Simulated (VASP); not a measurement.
Calculation: PBEsol GGA, VASP's PBE PAW potentials (set 64) (plane waves; VASP).

VASP input:

**INCAR**
```
LMAXMIX=4   ! l cut-off of mixed one-centre charges
ISIF=2   ! forces and stress, cell fixed
LWAVE=.FALSE.
ENCUT=400   ! plane-wave cut-off (eV)
NELM=100   ! most electronic steps
ALGO=Normal   ! blocked Davidson
LORBIT=11   ! lm-projected
LEFG=.TRUE.
GGA=PS
ISMEAR=-5
LREAL=.FALSE.   ! projection in real space or not
LCHARG=.TRUE.
EDIFF=1E-7   ! SCF stop (eV)
NEDOS=601
SYSTEM=GaSe
LASPH=.TRUE.   ! aspherical one-centre terms
PREC=Accurate
```

### KPOINTS
```
kpoints
0
gamma
 8 8 2
```

File POSCAR:
```
GaSe
1
    3.7430572862    -0.0000000000    -0.0000000000
   -1.8715286431     3.2415827956     0.0000000000
    0.0000000000     0.0000000000    16.4887767687
Ga Se
4 4
Direct
  0.0000000000   0.0000000000   0.0736022929
  0.0000000000   0.0000000000   0.9263977071
  0.6666670000   0.3333330000   0.4264129359
  0.6666670000   0.3333330000   0.5735870641
  0.6666670000   0.3333330000   0.8551724177
  0.6666670000   0.3333330000   0.1448275823
  0.3333330000   0.6666670000   0.6448168546
  0.3333330000   0.6666670000   0.3551831454
```

POTCAR, in this order: Ga_d Se (PBE.64 set). Program: vasp_std.

Without a dispersion term in the relaxation, distances and binding between the weakly bound layers, chains or molecules are unreliable, and so is what depends on them.

Task: Predict the energy per atom (σ→0).

Result: 
```
Item                            Value
---------------------  --------------
energy per atom (σ→0)  -4.155 eV/atom
```

File OSZICAR:
```
...
DAV:   9    -0.332414879759E+02   -0.75922E-03   -0.10949E-02  2367   0.839E-01    0.123E-01
DAV:  10    -0.332413986002E+02    0.89376E-04   -0.19623E-03  2386   0.247E-01    0.642E-02
DAV:  11    -0.332415358470E+02   -0.13725E-03   -0.52602E-04  2145   0.934E-02    0.216E-02
DAV:  12    -0.332415451482E+02   -0.93012E-05   -0.50549E-05  2118   0.481E-02    0.230E-02
DAV:  13    -0.332415537717E+02   -0.86235E-05   -0.17837E-05  2022   0.262E-02    0.441E-03
DAV:  14    -0.332415534958E+02    0.27590E-06   -0.35439E-06  2261   0.205E-02    0.239E-03
DAV:  15    -0.332415535902E+02   -0.94347E-07   -0.58240E-07  1716   0.476E-03
   1 F= -.33241554E+02 E0= -.33241554E+02  d E =0.000000E+00
```

The structure comes from a computed database's GaSe entry (P-6m2); how it stands against other phases isn't given here. It was relaxed first.
